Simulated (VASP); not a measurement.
These are PBE GGA, VASP's PBE PAW potentials (set 64) (plane waves; VASP) values and carry that method's errors.

VASP ran on this input.

### KPOINTS
```
Automatic
0
G
  5 5 3
```

File POSCAR:
```
Er
1
    1.7785760000    -3.0805840000     0.0000000000
    1.7785760000     3.0805840000     0.0000000000
    0.0000000000     0.0000000000     5.5855280000
Er
2
Direct
  0.3333330000   0.6666670000   0.2500000000
  0.6666670000   0.3333330000   0.7500000000
```

INCAR:
```
SYSTEM = Er
PREC = Accurate
ENCUT = 300
EDIFF = 1E-6
NELM = 100
ALGO = Normal
LREAL = .FALSE.
LASPH = .TRUE.
ISMEAR = -1
SIGMA = 0.1
GGA = PE
LMAXMIX = 6
LWAVE = .FALSE.
LCHARG = .FALSE.
ISIF = 2
ISPIN = 2
MAGMOM = 3.0 3.0
LORBIT = 11
```

POTCAR, in this order: Er (PBE.64 set). Program: vasp_std.

Output

### OSZICAR
```
       N       E                     dE             d eps       ncg     rms          rms(c)
DAV:   1     0.354251722122E+03    0.35425E+03   -0.11722E+04  1511   0.338E+03
DAV:   2     0.693213548395E+02   -0.28493E+03   -0.26362E+03  1958   0.564E+02
DAV:   3     0.554600791975E+01   -0.63775E+02   -0.61610E+02  1651   0.175E+02
DAV:   4    -0.744744099446E+01   -0.12993E+02   -0.12733E+02  2182   0.827E+01
DAV:   5    -0.914960534053E+01   -0.17022E+01   -0.16718E+01  2088   0.330E+01    0.421E+01
DAV:   6    -0.155886352141E+02   -0.64390E+01   -0.18739E+01  1576   0.669E+01    0.529E+01
DAV:   7    -0.150691745727E+02    0.51946E+00   -0.96030E+01  1220   0.550E+01    0.703E+01
DAV:   8    -0.989253887290E+01    0.51766E+01   -0.49623E+00  1340   0.438E+01    0.233E+01
DAV:   9    -0.978818004827E+01    0.10436E+00   -0.14435E+00  2104   0.139E+01    0.122E+01
DAV:  10    -0.101228783529E+02   -0.33470E+00   -0.56056E-01  2224   0.106E+01    0.197E+01
DAV:  11    -0.983125435413E+01    0.29162E+00   -0.22715E-01  2104   0.573E+00    0.193E+01
DAV:  12    -0.100521160836E+02   -0.22086E+00   -0.87247E-01  1567   0.159E+01    0.150E+01
DAV:  13    -0.974762899788E+01    0.30449E+00   -0.84159E-01  1658   0.123E+01    0.105E+01
DAV:  14    -0.998864576166E+01   -0.24102E+00   -0.77977E-01  1652   0.900E+00    0.704E+00
DAV:  15    -0.100136722012E+02   -0.25026E-01   -0.57601E-02  2126   0.413E+00    0.580E+00
DAV:  16    -0.101219275510E+02   -0.10826E+00   -0.54330E-02  1646   0.558E+00    0.323E+00
DAV:  17    -0.101762476305E+02   -0.54320E-01   -0.61652E-02  1886   0.324E+00    0.250E+00
DAV:  18    -0.101931202828E+02   -0.16873E-01   -0.19206E-02  2112   0.154E+00    0.264E+00
DAV:  19    -0.101878741855E+02    0.52461E-02   -0.50001E-03  1820   0.814E-01    0.274E+00
DAV:  20    -0.101781884567E+02    0.96857E-02   -0.58791E-03  1896   0.115E+00    0.249E+00
DAV:  21    -0.101915449442E+02   -0.13356E-01   -0.11216E-02  1626   0.134E+00    0.229E+00
DAV:  22    -0.101994734122E+02   -0.79285E-02   -0.98361E-03  1831   0.140E+00    0.175E+00
DAV:  23    -0.101980342950E+02    0.14391E-02   -0.13273E-02  1774   0.181E+00    0.127E+00
DAV:  24    -0.101998017108E+02   -0.17674E-02   -0.22711E-03  2008   0.391E-01    0.133E+00
DAV:  25    -0.101999312060E+02   -0.12950E-03   -0.39889E-04  2208   0.147E-01    0.135E+00
DAV:  26    -0.102000380525E+02   -0.10685E-03   -0.78319E-05  1700   0.858E-02    0.126E+00
DAV:  27    -0.102001876039E+02   -0.14955E-03   -0.19783E-04  1481   0.116E-01    0.118E+00
DAV:  28    -0.102030904506E+02   -0.29028E-02   -0.32537E-03  1498   0.466E-01    0.107E+00
DAV:  29    -0.102041314803E+02   -0.10410E-02   -0.88088E-04  1816   0.302E-01    0.113E+00
DAV:  30    -0.102044426374E+02   -0.31116E-03   -0.17408E-03  1638   0.282E-01    0.140E+00
DAV:  31    -0.102044643977E+02   -0.21760E-04   -0.50879E-04  1867   0.172E-01    0.162E+00
DAV:  32    -0.102045105953E+02   -0.46198E-04   -0.12995E-04  2163   0.739E-02    0.162E+00
DAV:  33    -0.102044989327E+02    0.11663E-04   -0.62661E-06  1518   0.217E-02    0.161E+00
DAV:  34    -0.102043181665E+02    0.18077E-03   -0.46179E-05  1533   0.750E-02    0.182E+00
DAV:  35    -0.102041372448E+02    0.18092E-03   -0.12365E-05  1684   0.612E-02    0.197E+00
DAV:  36    -0.102045564612E+02   -0.41922E-03   -0.35170E-05  1673   0.114E-01    0.161E+00
DAV:  37    -0.102047512612E+02   -0.19480E-03   -0.29753E-05  1781   0.714E-02    0.142E+00
DAV:  38    -0.102052890966E+02   -0.53784E-03   -0.28741E-04  1558   0.219E-01    0.730E-01
DAV:  39    -0.102054826031E+02   -0.19351E-03   -0.13084E-04  1968   0.186E-01    0.167E-01
DAV:  40    -0.102054995334E+02   -0.16930E-04   -0.43329E-05  1808   0.549E-02    0.996E-02
DAV:  41    -0.102055017206E+02   -0.21872E-05   -0.10210E-05  1816   0.235E-02    0.947E-02
DAV:  42    -0.102054919820E+02    0.97386E-05   -0.87993E-07   817   0.238E-02    0.146E-01
DAV:  43    -0.102054917334E+02    0.24862E-06   -0.58308E-07   708   0.858E-03
   1 F= -.10205492E+02 E0= -.99991681E+01  d E =-.412647E+00  mag=     4.4778
```

File OUTCAR:
```
------------------------ aborting loop because EDIFF is reached ----------------------------------------
  FORCE on cell =-STRESS in cart. coord.  units (eV):
  Direction    XX          YY          ZZ          XY          YZ          ZX
  --------------------------------------------------------------------------------------
  Total        0.4242431      0.4242431      0.7505569     -0.0000000     -0.0000000      0.0000000
  in kB       11.1051823     11.1051823     19.6469203     -0.0000000     -0.0000000      0.0000000
  external PRESSURE =      13.9524283 kB  Pullay stress =       0.0000000 kB
  volume of cell :       61.21
      direct lattice vectors                 reciprocal lattice vectors
     1.778576000 -3.080584000  0.000000000     0.281123775 -0.162306887  0.000000000
     1.778576000  3.080584000  0.000000000     0.281123775  0.162306887  0.000000000
     0.000000000  0.000000000  5.585528000     0.000000000  0.000000000  0.179034104
 POSITION                                       TOTAL-FORCE (eV/Angst)
 -----------------------------------------------------------------------------------
      1.77858      1.02686      1.39638        -0.000000     -0.000000      0.000000
      1.77858     -1.02686      4.18915         0.000000      0.000000      0.000000
 -----------------------------------------------------------------------------------
    total drift:                               -0.000000      0.002248     -0.000017
  FREE ENERGIE OF THE ION-ELECTRON SYSTEM (eV)
  ---------------------------------------------------
  free  energy   TOTEN  =       -10.2054917334 eV

  energy  without entropy=       -9.7928445497  energy(sigma->0) =       -9.99916814

 total charge

# of ion       s       p       d       f       tot
--------------------------------------------------
    1        2.138   5.740   0.396  11.358  19.633
    2        2.138   5.740   0.396  11.358  19.633
--------------------------------------------------
tot          4.277  11.480   0.793  22.716  39.265

 magnetization (x)

# of ion       s       p       d       f       tot
--------------------------------------------------
    1        0.002  -0.030  -0.040   2.435   2.367
    2        0.002  -0.030  -0.040   2.435   2.367
--------------------------------------------------
tot          0.003  -0.061  -0.080   4.871   4.733
```
(Selected blocks of OUTCAR.)

At this cut-off the stress carries a Pulay error, which pulls relaxed volumes low.

The structure is a typed hcp Er crystal, run ferromagnetic with the 4f electrons in the valence and with neither a Hubbard U nor spin–orbit coupling. Plain PBE then leaves partly filled 4f bands at the Fermi level, whereas real erbium has a localised 4f shell, so the moment, energy and stress here are no guide to the real metal. The cell was not relaxed at this level. The k-mesh is coarse (spacing up to 0.41 per Å, 2π included), so the numbers may not be converged in it. The run is one of a series of settings (KPOINTS 5×5×3 Γ-centred mesh against the base run), some of them coarse on purpose.
